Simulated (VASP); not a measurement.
## BiAs: band edges, masses and strain

Aim: the gap of BiAs, the masses at its band edges and their response to strain. The cell is generated by rule, not measured, and may not be a known phase.

Program: VASP 6.6.1. Level of theory: PBE; plane waves and PAW (As, Bi_d), in the first sound run; inputs show where later runs differ. Results are calculated unless marked as measured.

The structure was built from a prototype and need not be the compound's stable phase.

### 1. The structure

The structure is cubic, space group Fm-3m (No. 225). The conventional cell has a = 6.100 Å, b = 6.100 Å, c = 6.100 Å, α = 90.00°, β = 90.00°, γ = 90.00°. Nearest to As lie 6 Bi at 3.05 Å. Nearest to Bi lie 6 As at 3.05 Å. Farther neighbours are not listed.

Coordinates:

```xyz
2
Lattice="0.0000 3.0500 3.0500 3.0500 0.0000 3.0500 3.0500 3.0500 0.0000" Properties=species:S:1:pos:R:3 pbc="T T T"
As    0.0000    0.0000    0.0000
Bi    3.0500    3.0500    3.0500
```

### 2. Relaxation of the atoms

The cell is kept as given; the atoms are relaxed first, so that no residual force shifts the band edges.

INCAR reads:

```
SYSTEM = BiAs
PREC = Accurate
ENCUT = 400
EDIFF = 1E-06
NELM = 100
ISMEAR = 0
SIGMA = 0.02
LREAL = .FALSE.
ALGO = Normal
GGA = PE
NBANDS = 16
LORBIT = 11
LWAVE = .FALSE.
LCHARG = .FALSE.
KPAR = 4
IBRION = 2
NSW = 40
ISIF = 2
EDIFFG = -0.005
```

POSCAR reads:

```
BiAs
1.0
    0.0000000000      3.0500000000      3.0500000000
    3.0500000000      0.0000000000      3.0500000000
    3.0500000000      3.0500000000      0.0000000000
As Bi
1 1
Direct
    0.0000000000      0.0000000000      0.0000000000
    0.5000000000      0.5000000000      0.5000000000
```

KPOINTS reads:

```
Automatic mesh
0
Gamma
8 8 8
0 0 0
```

The projector-augmented-wave data sets are As and Bi_d (PBE family, release 64).

Run with:

```
$ mpirun -np 4 vasp_std
```

The log of the run:

```text
[banner, memory and clock lines left out]
running    4 mpi-ranks, on    1 nodes
 distrk:  each k-point on    1 cores,    4 groups
 distr:  one band on    1 cores,    1 groups

 POSCAR found type information on POSCAR AsBi
 POSCAR found :  2 types and       2 ions
 LDA part: xc-table for (Slater+PW92), standard interpolation
 POSCAR, INCAR and KPOINTS ok, starting setup
 FFT: planning ... GRIDC
 FFT: planning ... GRID_SOFT
 FFT: planning ... GRID
 WAVECAR not read
 entering main loop
       N       E                     dE             d eps       ncg     rms          rms(c)
DAV:   1     0.129046412387E+03    0.12905E+03   -0.91844E+03   928   0.113E+03
DAV:   2    -0.261411832164E+00   -0.12931E+03   -0.12725E+03  1032   0.300E+02
DAV:   3    -0.852333855947E+01   -0.82619E+01   -0.82465E+01  1192   0.798E+01
DAV:   4    -0.870559501487E+01   -0.18226E+00   -0.18210E+00  1248   0.137E+01
DAV:   5    -0.871080805025E+01   -0.52130E-02   -0.52130E-02  1224   0.195E+00    0.231E+00
DAV:   6    -0.849841035498E+01    0.21240E+00   -0.81896E-01  1328   0.494E+00    0.108E+00
DAV:   7    -0.850373349648E+01   -0.53231E-02   -0.67267E-02  1096   0.126E+00    0.563E-01
DAV:   8    -0.850518269203E+01   -0.14492E-02   -0.66221E-03  1120   0.733E-01    0.785E-02
DAV:   9    -0.850498239942E+01    0.20029E-03   -0.17904E-03  1296   0.278E-01    0.499E-02
DAV:  10    -0.850500209486E+01   -0.19695E-04   -0.15233E-04  1120   0.808E-02    0.154E-02
DAV:  11    -0.850500263601E+01   -0.54115E-06   -0.37222E-05  1336   0.488E-02    0.685E-03
DAV:  12    -0.850500203471E+01    0.60130E-06   -0.36787E-06  1120   0.123E-02
   1 F= -.85050020E+01 E0= -.85048348E+01  d E =-.850500E+01
 curvature:   0.00 expect dE= 0.000E+00 dE for cont linesearch  0.000E+00
 trial: gam= 0.00000 g(F)=  0.109E-59 g(S)=  0.000E+00 ort = 0.000E+00 (trialstep = 0.100E+01)
 search vector abs. value=  0.100E-09
 reached required accuracy - stopping structural energy minimisation
```

It took 9 s on 4 MPI ranks of Intel Xeon Platinum 8375C at 2.90GHz (Ice Lake), shared host; peak memory 0.61 GiB; 32 s of CPU time.

The logs omit lines about the potential files and the build; timing stands in the text.

From OUTCAR (step 2):

```text
ion  position               nearest neighbor table
   1  0.000  0.000  0.000-   2 3.05   2 3.05   2 3.05   2 3.05   2 3.05   2 3.05
   2  0.500  0.500  0.500-   1 3.05   1 3.05   1 3.05   1 3.05   1 3.05   1 3.05

  LATTYP: Found a face centered cubic cell.
 ALAT       =     6.1000000000

 Subroutine GETGRP returns: Found 48 space group operations
 (whereof 48 operations were pure point group operations)

The static configuration has the point symmetry O_h .

 Found     29 irreducible k-points:

   k-points           NKPTS =     29   k-points in BZ     NKDIM =     29   number of bands    NBANDS=     16

   dimension x,y,z NGX =    28 NGY =   28 NGZ =   28
   dimension x,y,z NGXF=    56 NGYF=   56 NGZF=   56

   ENCUT  =  400.0 eV  29.40 Ry    5.42 a.u.   7.03  7.03  7.03*2*pi/ulx,y,z

   NELECT =      20.0000    total number of electrons

 k-points in reciprocal lattice and weights: Automatic mesh
   0.00000000  0.00000000  0.00000000       0.002
   0.12500000  0.00000000  0.00000000       0.016
   0.25000000  0.00000000  0.00000000       0.016
   0.37500000  0.00000000  0.00000000       0.016
   0.50000000  0.00000000  0.00000000       0.008
   0.12500000  0.12500000  0.00000000       0.012
   0.25000000  0.12500000  0.00000000       0.047
   0.37500000  0.12500000  0.00000000       0.047
   0.50000000  0.12500000  0.00000000       0.047
[...]
-0.37500000  0.50000000  0.12500000       0.023
  -0.25000000  0.50000000  0.25000000       0.012

 average (electrostatic) potential at core
       1 -48.6901       2-105.4566

 E-fermi :   5.7310

 k-point     1 :       0.0000    0.0000    0.0000
  band No.  band energies     occupation
    ...
      6      -7.5908      2.00000
      7      -0.9198      2.00000
      8       4.3146      2.00000
      9       4.3146      2.00000
     10       4.3146      2.00000
     11       9.3303      0.00000
     12       9.3303      0.00000
     13       9.3303      0.00000
     14      11.5997      0.00000
     15      11.5997      0.00000
    ...

 k-point     2 :       0.1250    0.0000    0.0000
  band No.  band energies     occupation
    ...
      6      -7.4260      2.00000
      7      -1.3796      2.00000
      8       4.3624      2.00000
      9       4.3624      2.00000
     10       4.4972      2.00000
     11       8.5638      0.00000
     12       8.6948      0.00000
     13       8.6948      0.00000
     14      11.3821      0.00000
     15      11.9264      0.00000
    ...

 k-point     3 :       0.2500    0.0000    0.0000
  band No.  band energies     occupation
    ...
      6      -6.9378      2.00000
      7      -2.4735      2.00000
      8       4.5302      2.00000
      9       4.5302      2.00000
     10       4.8335      2.00000
     11       7.3480      0.00000
     12       7.5365      0.00000
     13       7.5365      0.00000
     14      11.7256      0.00000
     15      12.8374      0.00000
    ...

  Total       -0.6823364     -0.6823364     -0.6823364      0.0000000     -0.0000000      0.0000000
  in kB      -19.2654687    -19.2654687    -19.2654687      0.0000000     -0.0000000      0.0000000
  external PRESSURE =     -19.2654687 kB  Pullay stress =       0.0000000 kB

  energy-cutoff  :      400.00
  volume of cell :       56.75
      direct lattice vectors                 reciprocal lattice vectors
     0.000000000  3.050000000  3.050000000    -0.163934426  0.163934426  0.163934426
     3.050000000  0.000000000  3.050000000     0.163934426 -0.163934426  0.163934426
     3.050000000  3.050000000  0.000000000     0.163934426  0.163934426 -0.163934426

 POSITION                                       TOTAL-FORCE (eV/Angst)
 -----------------------------------------------------------------------------------
      0.00000      0.00000      0.00000        -0.000000     -0.000000     -0.000000
      3.05000      3.05000      3.05000         0.000000      0.000000      0.000000
 -----------------------------------------------------------------------------------
    total drift:                                0.000000      0.000000      0.000000

  FREE ENERGIE OF THE ION-ELECTRON SYSTEM (eV)
  ---------------------------------------------------
  free  energy   TOTEN  =        -8.5050020347 eV

  energy  without entropy=       -8.5046674928  energy(sigma->0) =       -8.50483476

 reached required accuracy - stopping structural energy minimisation

 total charge
# of ion       s       p       d       tot
------------------------------------------
    1        1.278   1.393   0.020   2.690
    2        1.576   1.144   9.939  12.659
--------------------------------------------------
tot          2.854   2.537   9.959  15.350

[... 3 further parts left out ...]
```

CONTCAR:

```
BiAs
   1.00000000000000
     0.0000000000000000    3.0499999999999998    3.0499999999999998
     3.0499999999999998    0.0000000000000000    3.0499999999999998
     3.0499999999999998    3.0499999999999998    0.0000000000000000
  As              Bi
     1     1
Direct
     0.0000000000000000    0.0000000000000000    0.0000000000000000
     0.5000000000000000    0.5000000000000000    0.5000000000000000
```

The k-mesh is coarse for a metal. The run keeps the 48 symmetry operations of its start, so it cannot find a distortion of lower symmetry.

The forces vanish from the start, and no atom moves.

Numbers from this step:

| Property | Result |
| --- | --- |
| SCF cycles | 12 |
| electrons | 20 |
| bands | 16 |
| irreducible k-points | 29 |
| symmetry operations | 48 |
| free energy (TOTEN) | -8.505 eV |
| energy at zero smearing | -8.505 eV |
| Fermi energy | 5.731 eV |
| pressure | -1.927 GPa |
| metallic | yes |

### 3. Bands on a dense mesh

A dense even mesh and a path are solved together, since either alone can miss a band edge.

Changes to INCAR since step 2:

```diff
@@ -10,3 +10,3 @@
 GGA = PE
-NBANDS = 16
+NBANDS = 22
 LORBIT = 11
@@ -15,5 +15,2 @@
 KPAR = 4
-IBRION = 2
-NSW = 40
 ISIF = 2
-EDIFFG = -0.005
```

POSCAR is that of step 2.

KPOINTS reads:

```
Automatic mesh
0
Gamma
12 12 12
0 0 0
```

KPOINTS_OPT reads:

```
Line mode
24
Line-mode
Reciprocal
  0.00000000   0.00000000   0.00000000 GAMMA
  0.50000000   0.00000000   0.50000000 X

  0.50000000   0.00000000   0.50000000 X
  0.50000000   0.25000000   0.75000000 W

  0.50000000   0.25000000   0.75000000 W
  0.37500000   0.37500000   0.75000000 K

  0.37500000   0.37500000   0.75000000 K
  0.00000000   0.00000000   0.00000000 GAMMA

  0.00000000   0.00000000   0.00000000 GAMMA
  0.50000000   0.50000000   0.50000000 L

  0.50000000   0.50000000   0.50000000 L
  0.62500000   0.25000000   0.62500000 U

  0.62500000   0.25000000   0.62500000 U
  0.50000000   0.25000000   0.75000000 W

  0.50000000   0.25000000   0.75000000 W
  0.50000000   0.50000000   0.50000000 L

  0.50000000   0.50000000   0.50000000 L
  0.37500000   0.37500000   0.75000000 K

  0.62500000   0.25000000   0.62500000 U
  0.50000000   0.00000000   0.50000000 X
```

Run with:

```
$ mpirun -np 4 vasp_std
```

The log of the run:

```text
[... set-up lines as in an earlier step ...]
 entering main loop
       N       E                     dE             d eps       ncg     rms          rms(c)
DAV:   1     0.152020350164E+03    0.15202E+03   -0.85828E+03  3214   0.805E+02
DAV:   2     0.336248806305E+01   -0.14866E+03   -0.14240E+03  3336   0.262E+02
DAV:   3    -0.840865569514E+01   -0.11771E+02   -0.11706E+02  3886   0.728E+01
DAV:   4    -0.870286793881E+01   -0.29421E+00   -0.29408E+00  3832   0.123E+01
DAV:   5    -0.871341103928E+01   -0.10543E-01   -0.10543E-01  4268   0.228E+00    0.229E+00
DAV:   6    -0.850550294744E+01    0.20791E+00   -0.67051E-01  4932   0.357E+00    0.110E+00
DAV:   7    -0.851069175396E+01   -0.51888E-02   -0.61225E-02  3876   0.964E-01    0.555E-01
DAV:   8    -0.851222274637E+01   -0.15310E-02   -0.54535E-03  3834   0.500E-01    0.838E-02
DAV:   9    -0.851206955363E+01    0.15319E-03   -0.16784E-03  4532   0.198E-01    0.551E-02
DAV:  10    -0.851207929453E+01   -0.97409E-05   -0.13256E-04  3842   0.512E-02    0.155E-02
DAV:  11    -0.851208311426E+01   -0.38197E-05   -0.30558E-05  4064   0.307E-02    0.443E-03
DAV:  12    -0.851208318943E+01   -0.75173E-07   -0.27017E-06  3680   0.805E-03
   1 F= -.85120832E+01 E0= -.85120456E+01  d E =-.751781E-04
 Start KPOINTS_OPT (optional k-point list driver)
k-point batch [1-72\240]
       N       E                     dE             ncg
DAV:   1    -0.107178666962E+04   -0.37234E+05     3214
DAV:   2    -0.116779501101E+05   -0.10606E+05     3402
DAV:   3    -0.125284671940E+05   -0.85052E+03     3928
DAV:   4    -0.125493303367E+05   -0.20863E+02     3920
DAV:   5    -0.125500510996E+05   -0.72076E+00     4274
DAV:   6    -0.125500929003E+05   -0.41801E-01     4482
DAV:   7    -0.125500932448E+05   -0.34448E-03     4308
DAV:   8    -0.125500932487E+05   -0.38989E-05     3212
DAV:   9    -0.125500932493E+05   -0.67402E-06     2684
[...]
k-point batch [217-240\240]
       N       E                     dE             ncg
DAV:   1     0.257247084815E+05   -0.14589E+05     1056
DAV:   2     0.221876170768E+05   -0.35371E+04     1098
DAV:   3     0.219039888142E+05   -0.28363E+03     1288
DAV:   4     0.218970601279E+05   -0.69287E+01     1316
DAV:   5     0.218967861490E+05   -0.27398E+00     1354
DAV:   6     0.218967706859E+05   -0.15463E-01     1528
DAV:   7     0.218967705652E+05   -0.12077E-03     1412
DAV:   8     0.218967705631E+05   -0.20511E-05     1268
DAV:   9     0.218967705629E+05   -0.21609E-06      896
```

Wall time 63 s (4 MPI ranks); peak memory 0.88 GiB; 4.1 min of CPU time.

OUTCAR, selected parts (step 3):

```text
The static configuration has the point symmetry O_h .

 Found     72 irreducible k-points:

   k-points           NKPTS =     72   k-points in BZ     NKDIM =     72   number of bands    NBANDS=     22

   NELECT =      20.0000    total number of electrons

 E-fermi :   5.6911

 k-point     1 :       0.0000    0.0000    0.0000
  band No.  band energies     occupation
    ...
      6      -7.5899      2.00000
      7      -0.9207      2.00000
      8       4.3131      2.00000
      9       4.3131      2.00000
     10       4.3131      2.00000
     11       9.3317      0.00000
     12       9.3317      0.00000
     13       9.3317      0.00000
     14      11.6003      0.00000
     15      11.6003      0.00000
    ...

 k-point     2 :       0.0833    0.0000    0.0000
  band No.  band energies     occupation
    ...
      6      -7.5165      2.00000
      7      -1.1331      2.00000
      8       4.3337      2.00000
      9       4.3337      2.00000
     10       4.4013      2.00000
     11       8.9417      0.00000
     12       9.0197      0.00000
     13       9.0197      0.00000
     14      11.4492      0.00000
     15      11.7485      0.00000
    ...

  Total       -0.6916638     -0.6916638     -0.6916638     -0.0000000      0.0000000      0.0000000
  in kB      -19.5288263    -19.5288263    -19.5288263     -0.0000000      0.0000000      0.0000000
  external PRESSURE =     -19.5288263 kB  Pullay stress =       0.0000000 kB

 POSITION                                       TOTAL-FORCE (eV/Angst)
 -----------------------------------------------------------------------------------
      0.00000      0.00000      0.00000         0.000000      0.000000     -0.000000
      3.05000      3.05000      3.05000        -0.000000     -0.000000      0.000000
 -----------------------------------------------------------------------------------
    total drift:                                0.000000      0.000000      0.000000

  FREE ENERGIE OF THE ION-ELECTRON SYSTEM (eV)
  ---------------------------------------------------
  free  energy   TOTEN  =        -8.5120831894 eV

  energy  without entropy=       -8.5120080114  energy(sigma->0) =       -8.51204560

 total charge
# of ion       s       p       d       tot
------------------------------------------
    1        1.277   1.391   0.020   2.689
    2        1.575   1.148   9.938  12.662
--------------------------------------------------
tot          2.853   2.539   9.959  15.351

[... 6 parts as in an earlier step ...]

[... 6 further parts left out ...]
```

This step gave:

* bands: 22
* irreducible k-points: 72
* free energy (TOTEN): -8.512 eV
* Fermi energy: 5.691 eV
* pressure: -1.953 GPa

Electronic bands along the path, in eV, zero at the Fermi level; # counts the bands kept:

```
          point      #1     #2     #3     #4    #5    #6    #7    #8
              Γ   -6.61  -1.38  -1.38  -1.38  3.64  3.64  3.64  5.91
0.52 of the way   -8.09  -2.49  -2.49  -2.02  2.50  3.85  4.34  4.34
              X   -8.83  -5.24  -3.20  -3.20  3.05  5.33  5.33  6.77
0.52 of the way   -9.36  -5.00  -3.66  -2.07  3.23  3.90  5.65  6.36
              W   -9.96  -4.41  -4.41  -0.03  0.67  5.39  5.39  6.77
0.52 of the way   -9.84  -4.71  -3.70  -1.25  1.96  4.59  5.61  5.91
              K   -9.78  -4.80  -2.63  -2.54  3.47  3.50  4.98  6.06
0.52 of the way   -8.42  -2.73  -0.37   0.05  0.47  0.67  4.14  5.95
              Γ   -6.61  -1.38  -1.38  -1.38  3.64  3.64  3.64  5.91
0.48 of the way   -8.06  -1.18  -1.18  -0.89  1.76  1.95  1.95  5.97
              L  -10.50  -0.50  -0.50  -0.11  0.00  0.20  0.20  8.78
0.48 of the way  -10.32  -3.14  -1.67  -1.56  1.72  1.73  3.51  7.05
              U   -9.78  -4.80  -2.63  -2.54  3.47  3.50  4.98  6.06
0.48 of the way   -9.84  -4.71  -3.70  -1.25  1.96  4.59  5.61  5.91
              W   -9.96  -4.41  -4.41  -0.03  0.67  5.39  5.39  6.77
0.48 of the way  -10.23  -3.29  -3.23  -0.18  0.37  3.59  3.99  6.97
              L  -10.50  -0.50  -0.50  -0.11  0.00  0.20  0.20  8.78
0.52 of the way  -10.29  -3.35  -1.78  -1.67  1.89  1.91  3.82  6.85
              K   -9.78  -4.80  -2.63  -2.54  3.47  3.50  4.98  6.06
      jump to U   -9.78  -4.80  -2.63  -2.54  3.47  3.50  4.98  6.06
0.52 of the way   -9.09  -5.14  -3.07  -3.04  3.43  4.78  4.87  6.59
              X   -8.83  -5.24  -3.20  -3.20  3.05  5.33  5.33  6.77
```

Of the projections kept (As, Bi), the largest for each band there; the rest of the weight can lie on other orbitals:

| point | #1 | #2 | #3 | #4 | #5 | #6 | #7 | #8 |
| --- | --- | --- | --- | --- | --- | --- | --- | --- |
| Γ | As 0.52 | As 0.58 | As 0.58 | As 0.58 | Bi 0.69 | Bi 0.69 | Bi 0.69 | Bi 0.60 |
| X | As 0.58 | Bi 0.56 | Bi 0.51 | Bi 0.51 | Bi 0.65 | Bi 0.55 | Bi 0.55 | As 0.62 |
| W | As 0.96 | Bi 0.55 | Bi 0.55 | As 0.84 | Bi 0.86 | As 0.74 | As 0.74 | Bi 0.76 |
| K | As 0.73 | Bi 0.56 | As 0.50 | Bi 0.52 | As 0.56 | Bi 0.57 | Bi 0.79 | As 0.64 |
| Γ | As 0.52 | As 0.58 | As 0.58 | As 0.58 | Bi 0.69 | Bi 0.69 | Bi 0.69 | Bi 0.60 |
| L | As 0.93 | As 0.92 | As 0.92 | Bi 0.65 | As 0.62 | Bi 0.95 | Bi 0.95 | As 0.75 |

The electronic bands as a text plot (rows in eV, shown from -8.0 to 5.9 only):

```
    5.6 |**       ****** **   ********        * ***         **
    5.0 |      ****  ** *  *                   * * **       ** **
    4.5 |  ****     *  *    **               *  *   *         *
    3.9 |******    *    *     *****            *     *     *  *
    3.3 |*    ******     *       * *        * **     *       * **
    2.7 |    *      *   * *     *   *         *       *   * *
    2.1 | *                    *     *     * *  *     *    *
    1.6 |              *   *   *      *     *    *     *
    1.0 |  **        **     * *        *   *           * **
    0.4 |                    *          ***       ***** **
   -0.2 |  *          *      **         ***       *******
   -0.8 | * *        *      * ***    ******      *      **
   -1.3 |**         *  *   *    *******    **   *      * **
   -1.9 |  ***          * *    **          ***             **
   -2.5 |    *     *     *    *               **      *   * ***
   -3.1 |     *****     *    *              *        *        ***
   -3.7 |     *    **  *   **                *  *   *      *
   -4.2 |      *     **   *                   *  ***        *
   -4.8 |       *   ** ***                     ***           **
   -5.4 |        ***                                           **
   -6.0 |
   -6.6 |*                       ***
   -7.1 | **                    *   *
   -7.7 |   *                  *     *
         Γ       X    W  K        Γ      L     U  W     L   K|U X
```

At -2.0 GPa the cell is away from the equilibrium volume of this level: left free, it would shrink.

[end of part 1 of 3]

[Lines on the potential files, build, host, timing and source positions are cut from VASP's logs without a mark.]

[Logs are printed without paths, hosts, clocks, repeated set-up lines and the standing remarks that a program may print on its own settings, such as how far it seeks lower states.]

[Hosts, paths, dates, database ids (printed as entryN), source tags and the programs' standing remarks are cut or masked in the printed files.]

[In band tables of VASP the shares of atoms and orbitals are scaled to a sum of 1 inside the atoms' spheres.]
